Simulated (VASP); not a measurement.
Method: PBE GGA, VASP's PBE PAW potentials (set 64) (plane waves; VASP).

A VASP calculation is set up with these files.

INCAR:
```
ALGO=Normal
EDIFF=1E-8
ENCUT=520
GGA=PE
ISMEAR=0
LASPH=.TRUE.
LCHARG=.FALSE.
LEPSILON=.TRUE.
LMAXMIX=4
LREAL=.FALSE.
LWAVE=.FALSE.
NELM=100
PREC=Accurate
SIGMA=0.01
SYSTEM=GaN
```

KPOINTS:
```
Regular mesh
0
G
  10 10 10
```

### POSCAR
```
GaN
3.1958430
  0.0000000000   0.7071066936   0.7071066936
  0.7071066936   0.0000000000   0.7071066936
  0.7071066936   0.7071066936   0.0000000000
Ga N
1 1
direct
  0.0000000000   0.0000000000   0.0000000000
  0.2500000000   0.2500000000   0.2500000000
```

POTCAR, in this order: Ga_d N (PBE.64 set). Program: vasp_std.

The run wrote:

File OUTCAR:
```


 HEAD OF MICROSCOPIC STATIC DIELECTRIC TENSOR (INDEPENDENT PARTICLE, excluding Hartree and local field effects)
 ------------------------------------------------------
           6.203766     0.000000    -0.000000
          -0.000000     6.203766    -0.000000
           0.000000     0.000000     6.203766
 ------------------------------------------------------

 MACROSCOPIC STATIC DIELECTRIC TENSOR (including local field effects in DFT)
 ------------------------------------------------------
           6.071872     0.000000     0.000000
           0.000000     6.071872     0.000000
           0.000000    -0.000000     6.071872
 ------------------------------------------------------

 PIEZOELECTRIC TENSOR (including local field effects)  for field in x, y, z        (e  Angst)
          XX          YY          ZZ          XY          YZ          ZX
  --------------------------------------------------------------------------------
  x     0.00000     0.00000     0.00000     0.00000    -1.48524     0.00000
  y    -0.00000     0.00000    -0.00000     0.00000     0.00000    -1.48524
  z     0.00000     0.00000     0.00000    -1.48524     0.00000     0.00000

 PIEZOELECTRIC TENSOR (including local field effects)  for field in x, y, z        (C/m^2)
          XX          YY          ZZ          XY          YZ          ZX
  --------------------------------------------------------------------------------
  x     0.00000     0.00000     0.00000     0.00000    -1.03102     0.00000
  y    -0.00000     0.00000    -0.00000     0.00000     0.00000    -1.03102
  z     0.00000     0.00000     0.00000    -1.03102     0.00000     0.00000

 BORN EFFECTIVE CHARGES (including local field effects) (in |e|, cummulative output)
 ---------------------------------------------------------------------------------
 ion    1
    1     2.67275     0.00000    -0.00000
    2    -0.00000     2.67275     0.00000
    3    -0.00000    -0.00000     2.67275
 ion    2
    1    -2.67275     0.00000     0.00000
    2     0.00000    -2.67275    -0.00000
    3     0.00000     0.00000    -2.67275
```
(Selected blocks of OUTCAR.)

The dielectric response may not be converged in the k-mesh; for small gaps it tends to come out too large.

The compound is GaN in the zinc blende structure, a metastable form; wurtzite is the usual one. This cell is one point of a volume scan, at 0.98 of the reference volume.
